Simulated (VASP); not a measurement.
A convergence study with VASP on C (space group no. 227 when undisturbed): a few settings are varied, all else stays as given below, so the limit is that of these other settings. One atom is moved off its site, so that forces are finite.

```
C
1.0
    0.00000     1.79242     1.79242
    1.79242     0.00000     1.79242
    1.79242     1.79242     0.00000
C
2
Direct
  0.00805   0.00805   0.00805
  0.25000   0.25000   0.25000
```

Level of theory: PBE GGA, VASP's PBE PAW potentials (set 64) (plane waves; VASP). The last row used: 400 eV cut-off, 18×18×18 Γ-centred mesh shifted by (0.5, 0.5, 0.5), Fermi-Dirac smearing of 0.010 eV, potentials C.

Gaps are read on the run's mesh, which can miss a band edge.

| setting | E (eV/atom) | pressure (GPa) | largest force (eV/Å) | gap on the mesh (eV) | irreducible k-points |
|---|---|---|---|---|---|
| 3×3×3 mesh | -9.0701 | -7.71 | 1.963 | 5.599 | 16 |
| 4×4×4 mesh | -9.0724 | -7.47 | 1.968 | 4.949 | 30 |
| 5×5×5 mesh | -9.0718 | -7.54 | 1.970 | 4.619 | 58 |
| 6×6×6 mesh | -9.0719 | -7.50 | 1.972 | 4.329 | 91 |
| 7×7×7 mesh | -9.0719 | -7.49 | 1.973 | 4.160 | 144 |
| 8×8×8 mesh | -9.0721 | -7.45 | 1.972 | 4.049 | 204 |
| 9×9×9 mesh | -9.0719 | -7.49 | 1.972 | 3.944 | 290 |
| 10×10×10 mesh | -9.0720 | -7.48 | 1.972 | 3.878 | 385 |
| 11×11×11 mesh | -9.0720 | -7.46 | 1.972 | 3.836 | 512 |
| 12×12×12 mesh | -9.0720 | -7.47 | 1.972 | 3.792 | 650 |
| 14×14×14 mesh | -9.0720 | -7.47 | 1.972 | ? | 1015 |
| 15×15×15 mesh | -9.0720 | -7.47 | 1.972 | 3.715 | 1248 |
| 17×17×17 mesh | -9.0720 | -7.48 | 1.972 | 3.679 | 1794 |
| 18×18×18 mesh | -9.0720 | -7.47 | 1.972 | ? | 2109 |

Question: What belongs in the gaps?

Answer: 
- 18×18×18 mesh, gap on the mesh (eV): 3.671
- 14×14×14 mesh, gap on the mesh (eV): 3.735

Left out are rungs that failed or repeat a setting and relaxations that didn't move; long series are thinned to 24 rows.

The structure is a typed C crystal (space group no. 227). The cell was not relaxed at this level, it is distorted from the ideal structure.
